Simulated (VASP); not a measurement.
Here is a VASP 6.6.1 calculation.

The input INCAR:

```
SYSTEM = AlSiCN
  PREC = Accurate
  ENCUT = 520
  EDIFF = 1E-6
  ISMEAR = 0
  SIGMA = 0.05
  LREAL = .FALSE.
  LASPH = .TRUE.
  NELM = 60
  ALGO = Normal
  ISIF = 2
  LWAVE = .FALSE.
  LCHARG = .TRUE.
  GGA = PE
  LVHAR = .TRUE.
  KPAR = 8
```

The input KPOINTS:

```
Automatic mesh
0
G
  7 5 2
  0 0 0
```

Contents of POSCAR:

```
AlSiCN
1.0
    3.0836857290      0.0000000000      0.0000000000
    0.0000000000      4.3609901800      0.0000000000
    0.0000000000      0.0000000000     12.3347848290
Al N Si C
4 4 4 4
Direct
    0.0000000000      0.0000000000      0.0000000000
    0.5000000000      0.5000000000      0.1254412191
    0.0000000000      0.0000000000      0.2508824382
    0.5000000000      0.5000000000      0.3763236573
    0.0000000000      0.2500000000      0.1254412191
    0.5000000000      0.7500000000      0.0000000000
    0.0000000000      0.2500000000      0.3763236573
    0.5000000000      0.7500000000      0.2508824382
    0.0000000000      0.0000000000      0.5017648764
    0.5000000000      0.5000000000      0.6263236573
    0.0000000000      0.0000000000      0.7508824382
    0.5000000000      0.5000000000      0.8754412191
    0.0000000000      0.2500000000      0.6263236573
    0.5000000000      0.7500000000      0.5017648764
    0.0000000000      0.2500000000      0.8754412191
    0.5000000000      0.7500000000      0.7508824382
```

Potentials or basis: VASP PAW PBE potentials, release 64 (Al, N, Si, C).

Run with:

```sh
$ cat potpaw_PBE.64/Al/POTCAR potpaw_PBE.64/N/POTCAR potpaw_PBE.64/Si/POTCAR potpaw_PBE.64/C/POTCAR > POTCAR
$ mpirun -np 8 vasp_std > vasp.out
```

Problem. Estimate the pressure.

Solution. 4.4 GPa.

Problem. What does it give for the largest force?

Solution. 1.715 eV/Å.

Problem. Estimate the band gap on the k mesh.

Solution. 1.61 eV, direct.

Stress tensor (GPa, compression positive):
```
 4.17  0.00  0.00
 0.00  4.38 -0.05
 0.00 -0.05  4.71
```

Timing: the VASP run behind this (16 atoms in its input) took 50 s of wall time on 8 MPI ranks of Intel Xeon Platinum 8259CL (Skylake/Cascade Lake). The host was shared with other jobs.
